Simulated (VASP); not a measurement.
# HfC (P6_3/mmc) in VASP: density of states with PBE

Aim: the density of states of HfC with PBE.

All numbers are computed with VASP 6.6.1; they aren't measurements. Logs are shortened: lines on timing, memory, paths and dates and some standing lists are left out, and cuts for length are marked.

### Step 1. The undisturbed crystal

It takes space group P6_3/mmc (No. 194, hexagonal). Conventional cell: a = 3.266 Å, b = 3.266 Å, c = 5.767 Å, α = 90.00°, β = 90.00°, γ = 120.00°. Hf (site symmetry -3m) is surrounded by 6 C at 2.37 Å. Around C (site symmetry -6m2) lie 6 Hf at 2.37 Å.

The cell comes from a database or a generator and needn't be the stable form of this composition.

### Step 2. Density of states, PBE (volume scaled by 0.55, PAW files)

File POSCAR:

```
HfC
1.0
    2.6167741544      0.0000000000      0.0000000000
   -1.3083870772      2.2661928936      0.0000000000
    0.0000000000      0.0000000000      4.9412364664
Hf C
2 2
Direct
    0.0000000000      0.0000000000      0.0000000000
    0.0000000000      0.0000000000      0.5000000000
    0.3333333333      0.6666666667      0.2500000000
    0.6666666667      0.3333333333      0.7500000000
```

File INCAR.step1:

```
SYSTEM = HfC
ALGO = Normal
EDIFF = 1E-6
ENCUT = 520
GGA = PE
ISIF = 2
ISMEAR = -1
LASPH = .TRUE.
LCHARG = .TRUE.
LMAXMIX = 4
LREAL = .FALSE.
LWAVE = .FALSE.
NBANDS = 22
NELM = 60
PREC = Accurate
SIGMA = 0.05
```

File KPOINTS.step1:

```
k-points
0
G
  10 10 6
  0 0 0
```

File INCAR.step2:

```
SYSTEM = HfC
ALGO = Normal
EDIFF = 1E-6
ENCUT = 520
GGA = PE
ICHARG = 11
ISIF = 2
ISMEAR = -5
LASPH = .TRUE.
LCHARG = .FALSE.
LMAXMIX = 4
LORBIT = 11
LREAL = .FALSE.
LWAVE = .FALSE.
NBANDS = 22
NEDOS = 1001
NELM = 60
PREC = Accurate
SIGMA = 0.05
```

File KPOINTS.step2:

```
k-points
0
G
  15 15 9
  0 0 0
```

Potentials or basis: VASP PAW PBE potentials, release 64 (Hf_pv, C).

On the command line:

```bash
> cat potpaw_PBE.64/Hf_pv/POTCAR potpaw_PBE.64/C/POTCAR > POTCAR
> cp INCAR.step1 INCAR
> cp KPOINTS.step1 KPOINTS
> mpirun -np 1 vasp_std > vasp.out
> cp INCAR.step2 INCAR
> cp KPOINTS.step2 KPOINTS
> mpirun -np 1 vasp_std > vasp.out
```

OUTCAR:

```text
SYSTEM = HfC
   EDIFF = 1E-6
   ENCUT = 520
   GGA = PE
   ICHARG = 11
   ISIF = 2
   ISMEAR = -5
   LASPH = .TRUE.
   LORBIT = 11
   LREAL = .FALSE.
   NELM = 60
   PREC = Accurate

 ion  position               nearest neighbor table
   1  0.000  0.000  0.000-   3 1.95   4 1.95   3 1.95   4 1.95   4 1.95   3 1.95   2 2.47   2 2.47
                             2 3.60   2 3.60   2 3.60   2 3.60   2 3.60   2 3.60   2 3.60   2 3.60
   2  0.000  0.000  0.500-   3 1.95   4 1.95   3 1.95   4 1.95   4 1.95   3 1.95   1 2.47   1 2.47
                             1 3.60   1 3.60   1 3.60   1 3.60   1 3.60   1 3.60   1 3.60   1 3.60
   3  0.333  0.667  0.250-   1 1.95   2 1.95   1 1.95   2 1.95   1 1.95   2 1.95
   4  0.667  0.333  0.750-   1 1.95   2 1.95   1 1.95   2 1.95   1 1.95   2 1.95

  LATTYP: Found a hexagonal cell.
 ALAT       =     2.6167741544
 C/A-ratio  =     1.8882930566

  Lattice vectors:

 A1 = (   2.6167741544,   0.0000000000,   0.0000000000)
 A2 = (  -1.3083870772,   2.2661928936,   0.0000000000)
 A3 = (   0.0000000000,   0.0000000000,   4.9412364664)

Analysis of symmetry for initial positions (statically):
=====================================================================
 Subroutine PRICEL returns:
 Original cell was already a primitive cell.

 Routine SETGRP: Setting up the symmetry group for a
 hexagonal supercell.

 Subroutine GETGRP returns: Found 24 space group operations
 (whereof 12 operations were pure point group operations)
 out of a pool of 24 trial point group operations.

The static configuration has the point symmetry D_3d.
 The point group associated with its full space group is D_6h.

Analysis of symmetry for dynamics (positions and initial velocities):
=====================================================================
 Subroutine PRICEL returns:
 Original cell was already a primitive cell.

 Routine SETGRP: Setting up the symmetry group for a
 hexagonal supercell.

 Subroutine GETGRP returns: Found 24 space group operations
 (whereof 12 operations were pure point group operations)
 out of a pool of 24 trial point group operations.

The dynamic configuration has the point symmetry D_3d.
 The point group associated with its full space group is D_6h.

 Subroutine INISYM returns: Found 24 space group operations
 (whereof 12 operations are pure point group operations),
 and found     1 'primitive' translations

----------------------------------------------------------------------------------------
[... 104 lines left out ...]
   NFREE  =      0    steps in history (QN), initial steepest desc. (CG)
   ISIF   =      2    stress and relaxation
   ISYM   =      2    0-nonsym 1-usesym 2-fastsym
   POTIM  = 0.5000    time-step for ionic-motion
   TEBEG  =    0.0;   TEEND  =   0.0 temperature during run
   PSTRESS=    0.0 pullay stress
   NELECT =      28.0000    total number of electrons
   NUPDOWN=      -1.0000    fix difference up-down
   EMIN   =  10.00;   EMAX   =-10.00  energy-range for DOS
   EFERMI =   0.00;   METHOD = LEGACY
   ISMEAR =    -5;   SIGMA  =   0.05  broadening in eV -4-tet -1-fermi 0-gaus
   EFERMI_NEDOS =   21; number of points for ismear=-14 and -15
   IALGO  =     38    algorithm
   IMIX   =      4    mixing-type and parameters
     AMIX     =   0.40;   BMIX     =  1.00
     AMIX_MAG =   1.60;   BMIX_MAG =  1.00
  volume/ion in A,a.u.               =       7.33        49.44
  Fermi-wavevector in a.u.,A,eV,Ry     =   1.612481  3.047147 35.376437  2.600095
  Thomas-Fermi vector in A             =   2.707704
   LORBIT       =     11    0 simple, 1 ext, 2 COOP (PROOUT), +10 PAW based schemes
   GGA     = PE    functional components
   LHFCALC =     F    Hartree Fock is set to
   AEXX    =    0.0000 exact exchange contribution
   IVDW    =     0    specifies the selected vdW correction
   LEPSILON=     F    determine dielectric tensor
   LRPA    =     F    only Hartree local field effects (RPA)
 non-spin polarized calculation
 Fermi weights with tetrahedron method with Bloechl corrections
  energy-cutoff  :      520.00
  volume of cell :       29.30
 maximum number of plane-waves:       804
 NGX is ok and might be reduce to    20

 number of electron      27.9999998 magnetization

 Free energy of the ion-electron system (eV)
  ---------------------------------------------------
  ext. energy  EPLUGINS =         0.00000000
  ---------------------------------------------------
  free energy    TOTEN  =       -22.26985424 eV

  energy without entropy =      -22.26985424  energy(sigma->0) =      -22.26985424

 E-fermi :  11.4711     XC(G=0): -15.1689

 val. band max:       11.5964529088   @ k =   0.2000   0.2000   0.3333
 cond. band min:      11.4893398612   @ k =   0.2667   0.0667   0.1111
 fundamental gap:     -0.1071130476
 Fermi energy:        11.4711135401

 k-point     1 :       0.0000    0.0000    0.0000
  band No.  band energies     occupation
      1     -20.8553      2.00000
      2     -16.4028      2.00000
      3     -16.3627      2.00000
      4     -16.3627      2.00000
      5     -15.8473      2.00000
      6     -15.8473      2.00000
[... 589 lines left out ...]
     21      25.0423      0.00000
     22      25.9147      0.00000

 [... further k-points ...]
[... 5 lines left out ...]
  --------------------------------------------------------------------------------------
  -------------------------------------------------------------------------------------
  Total       68.9098089     68.9098089     68.4005082      0.0000000     -0.0000000      0.0000000
  in kB     3767.8436687   3767.8436684   3739.9961743      0.0000000     -0.0000000      0.0000000
  external PRESSURE =    3758.5611705 kB  Pullay stress =       0.0000000 kB

 VOLUME and BASIS-vectors are now :
 -----------------------------------------------------------------------------
  energy-cutoff  :      520.00
  volume of cell :       29.30
      direct lattice vectors                 reciprocal lattice vectors
     2.616774154  0.000000000  0.000000000     0.382149907  0.220634352  0.000000000
    -1.308387077  2.266192894  0.000000000     0.000000000  0.441268703  0.000000000
     0.000000000  0.000000000  4.941236466     0.000000000  0.000000000  0.202378495

 POSITION                                       TOTAL-FORCE (eV/Angst)
 -----------------------------------------------------------------------------------
      0.00000      0.00000      0.00000        -0.000000      0.000000     -0.000000
      0.00000      0.00000      2.47062        -0.000000      0.000000     -0.000000
     -0.00000      1.51080      1.23531        -0.000000      0.000000      0.000000
      1.30839      0.75540      3.70593         0.000000     -0.000000      0.000000
 -----------------------------------------------------------------------------------
    total drift:                               -0.000000     -0.000000     -0.000000

  FREE ENERGIE OF THE ION-ELECTRON SYSTEM (eV)
  ---------------------------------------------------
  free  energy   TOTEN  =       -22.2698542397 eV

  energy  without entropy=      -22.2698542397  energy(sigma->0) =      -22.26985424

 total charge

# of ion       s       p       d       tot
------------------------------------------
    1        0.603   7.490   3.216  11.309
    2        0.603   7.490   3.216  11.309
    3        1.019   1.879   0.000   2.898
    4        1.019   1.879   0.000   2.898
--------------------------------------------------
tot          3.243  18.737   6.432  28.412
```

Wall time 45 s (1 thread of AMD EPYC 9R45 (Zen 5), shared host); peak memory 0.16 GiB.

Results:

* Valence electrons inside the program's atomic spheres: Hf 11.31; C 2.90

States per cell in windows of 1 eV (zero at the Fermi level; states under -8 eV left out):
```
from (eV)  total  Hf1_d  Hf2_d  C3_p  C4_p  Hf1_p  Hf2_p
     -8.0   0.80   0.17   0.17  0.10  0.10   0.04   0.04
     -7.0   1.60   0.33   0.33  0.21  0.21   0.10   0.10
     -6.0   1.61   0.35   0.35  0.21  0.21   0.15   0.15
     -5.0   1.47   0.34   0.34  0.22  0.22   0.11   0.11
     -4.0   1.68   0.41   0.41  0.24  0.24   0.16   0.16
     -3.0   1.64   0.37   0.37  0.23  0.23   0.23   0.23
     -2.0   1.51   0.29   0.29  0.23  0.23   0.24   0.24
     -1.0   1.54   0.23   0.23  0.28  0.28   0.25   0.25
      0.0   1.07   0.19   0.19  0.17  0.17   0.16   0.16
      1.0   1.55   0.40   0.40  0.16  0.16   0.22   0.22
      2.0   1.24   0.41   0.41  0.07  0.07   0.12   0.12
      3.0   0.67   0.23   0.23  0.04  0.04   0.02   0.02
      4.0   0.81   0.24   0.24  0.08  0.08   0.03   0.03
      5.0   0.95   0.28   0.28  0.09  0.09   0.04   0.04
      6.0   0.89   0.27   0.27  0.07  0.07   0.03   0.03
      7.0   1.09   0.33   0.33  0.08  0.08   0.05   0.05
```

Caveat: the cell as given lies far from equilibrium; tetrahedron occupations give inexact forces and stress in metals.
